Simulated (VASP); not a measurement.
Method: PBE GGA, VASP's PBE PAW potentials (set 64) (plane waves; VASP).

Input for VASP

**KPOINTS**
```
Regular mesh
0
Gamma
8 8 8
0 0 0
```

### INCAR
```
SYSTEM = SrO
LMAXMIX = 4   ! l cut-off of mixed one-centre charges
ENCUT = 600   ! plane-wave cut-off (eV)
PSTRESS = 200   ! kbar
LASPH = .TRUE.   ! aspherical one-centre terms
SIGMA = 0.05   ! width (eV)
IBRION = 2   ! conjugate gradients
EDIFF = 1E-7   ! SCF stop (eV)
LREAL = .FALSE.
LWAVE = .FALSE.
PREC = Accurate
EDIFFG = -0.01   ! ionic stop
LCHARG = .FALSE.
ISMEAR = 0
GGA = PE   ! PBE
ALGO = Normal   ! blocked Davidson
ISIF = 3
NSW = 40   ! most ionic steps
NELM = 100   ! most electronic steps
```

File POSCAR:
```
SrO
1.0
  0.0000000000   2.4638749434   2.4638749434
  2.4638749434   0.0000000000   2.4638749434
  2.4638749434   2.4638749434   0.0000000000
Sr O
1 1
Cart
  0.0000000000   0.0000000000   0.0000000000
  2.4638749434   2.4638749434   2.4638749434
```

POTCAR, in this order: Sr_sv O (PBE.64 set). Program: vasp_std.

Q: Estimate the energy per atom (σ→0) and band gap (on the k-mesh).

A: 
```yaml
energy per atom (σ→0): -5.882 eV/atom
band gap (on the k-mesh): 3.13 eV
```

OSZICAR:
```
...
DAV:  10    -0.117642401404E+02   -0.53307E-03   -0.12002E-03   736   0.361E-01    0.950E-02
DAV:  11    -0.117643084366E+02   -0.68296E-04   -0.13157E-04   836   0.108E-01    0.475E-02
DAV:  12    -0.117643158154E+02   -0.73788E-05   -0.19605E-05   820   0.446E-02    0.147E-02
DAV:  13    -0.117643163553E+02   -0.53997E-06   -0.25470E-06   828   0.176E-02    0.226E-03
DAV:  14    -0.117643162011E+02    0.15427E-06   -0.16955E-07   716   0.427E-03    0.213E-03
DAV:  15    -0.117643160765E+02    0.12454E-06   -0.39368E-08   512   0.187E-03    0.833E-04
DAV:  16    -0.117643160733E+02    0.32223E-08   -0.13086E-08   404   0.908E-04
   1 F= -.80300489E+01 E0= -.80300489E+01  d E =-.803005E+01
```

The compound is SrO in the rock salt structure. It was relaxed first under an external pressure of 20 GPa. With PSTRESS set, F and E0 in the last line of OSZICAR are enthalpies, which include the pV term; the energy per atom above leaves it out.
